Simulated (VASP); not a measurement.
Given:

```
AuCu3
1.0
    3.75040     0.00000     0.00000
    0.00000     3.75040     0.00000
    0.00000     0.00000     3.75040
Cu Au
3 1
Cartesian
  0.00000   1.87520   1.87520
  1.87520   0.00000   1.87520
  1.87520   1.87520   0.00000
  0.00000   0.00000   0.00000
```

Calculation: LDA (Ceperley-Alder, Perdew-Zunger), VASP's LDA PAW potentials (set 64) (plane waves; VASP). Settings: 520 eV cut-off, 8×8×8 Γ-centred mesh, first-order Methfessel-Paxton smearing of 0.10 eV, potentials Cu Au.

### Question
Give the stress tensor in GPa (positive for a compressed cell).

### Answer

```
-9.24   0.00   0.00
 0.00  -9.24   0.00
 0.00   0.00  -9.24
```
The pressure is its mean diagonal, -9.24 GPa.

The compound is Cu3Au in the L1_2 structure. This cell is one point of a volume scan, at 1.06 of the reference volume.
